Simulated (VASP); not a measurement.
These are PBE GGA, VASP's PBE PAW potentials (set 64) (plane waves; VASP) values and carry that method's errors.

A VASP calculation is set up with these files.

### INCAR
```
SYSTEM = W
PREC = Accurate
ENCUT = 480
EDIFF = 1E-7
NELM = 100
ALGO = Normal
LREAL = .FALSE.
LASPH = .TRUE.
ISMEAR = 1
SIGMA = 0.1
GGA = PE
LMAXMIX = 6
LWAVE = .FALSE.
LCHARG = .FALSE.
ISIF = 2
```

File KPOINTS:
```
Automatic mesh
0
Gamma
14 14 14
0 0 0
```

**POSCAR**
```
W
1
   -1.5298148481     1.5298148481     1.5935571335
    1.5298148481    -1.5298148481     1.5935571335
    1.5298148481     1.5298148481    -1.5935571335
W
1
Direct
  0.0000000000   0.0000000000   0.0000000000
```

POTCAR, in this order: W_sv (PBE.64 set). Program: vasp_std.

What VASP printed:

### OSZICAR
```
       N       E                     dE             d eps       ncg     rms          rms(c)
DAV:   1     0.745226202885E+02    0.74523E+02   -0.74951E+03  5408   0.139E+03
DAV:   2    -0.118870430630E+02   -0.86410E+02   -0.83507E+02  5767   0.327E+02
DAV:   3    -0.133863351074E+02   -0.14993E+01   -0.14862E+01  6104   0.428E+01
DAV:   4    -0.133936692651E+02   -0.73342E-02   -0.73336E-02  5814   0.327E+00
DAV:   5    -0.133937253970E+02   -0.56132E-04   -0.56132E-04  6018   0.286E-01    0.234E+01
DAV:   6    -0.129550676261E+02    0.43866E+00   -0.47667E-01  5740   0.949E+00    0.996E+00
DAV:   7    -0.128291578574E+02    0.12591E+00   -0.28139E-01  5953   0.686E+00    0.515E-01
DAV:   8    -0.128250313618E+02    0.41265E-02   -0.37378E-03  5536   0.942E-01    0.630E-02
DAV:   9    -0.128250437197E+02   -0.12358E-04   -0.66772E-05  6272   0.111E-01    0.486E-02
DAV:  10    -0.128250394061E+02    0.43136E-05   -0.13698E-05  5772   0.552E-02    0.637E-03
DAV:  11    -0.128250399095E+02   -0.50338E-06   -0.12523E-07  4343   0.523E-03    0.634E-04
DAV:  12    -0.128250397396E+02    0.16991E-06   -0.10781E-08  3056   0.150E-03    0.776E-05
DAV:  13    -0.128250397460E+02   -0.64022E-08   -0.14119E-09  2807   0.591E-04
   1 F= -.12825040E+02 E0= -.12824902E+02  d E =-.412858E-03
```

File OUTCAR:
```
------------------------ aborting loop because EDIFF is reached ----------------------------------------
  FORCE on cell =-STRESS in cart. coord.  units (eV):
  Direction    XX          YY          ZZ          XY          YZ          ZX
  --------------------------------------------------------------------------------------
  Total        3.1063219      3.1063219      1.9381361      0.0000000      0.0000000      0.0000000
  in kB      333.6196882    333.6196882    208.1562660      0.0000000      0.0000000      0.0000000
  external PRESSURE =     291.7985475 kB  Pullay stress =       0.0000000 kB
  volume of cell :       14.92
      direct lattice vectors                 reciprocal lattice vectors
    -1.529814848  1.529814848  1.593557134     0.000000000  0.326836938  0.313763460
     1.529814848 -1.529814848  1.593557134     0.326836938  0.000000000  0.313763460
     1.529814848  1.529814848 -1.593557134     0.326836938  0.326836938  0.000000000
 POSITION                                       TOTAL-FORCE (eV/Angst)
 -----------------------------------------------------------------------------------
      0.00000      0.00000      0.00000        -0.000000     -0.000000     -0.000000
 -----------------------------------------------------------------------------------
    total drift:                                0.000000     -0.000000      0.000000
  FREE ENERGIE OF THE ION-ELECTRON SYSTEM (eV)
  ---------------------------------------------------
  free  energy   TOTEN  =       -12.8250397460 eV

  energy  without entropy=      -12.8246268881  energy(sigma->0) =      -12.82490213
```
(Selected blocks of OUTCAR.)

The compound is W in the bcc structure. This cell was strained or had an atom moved on purpose.
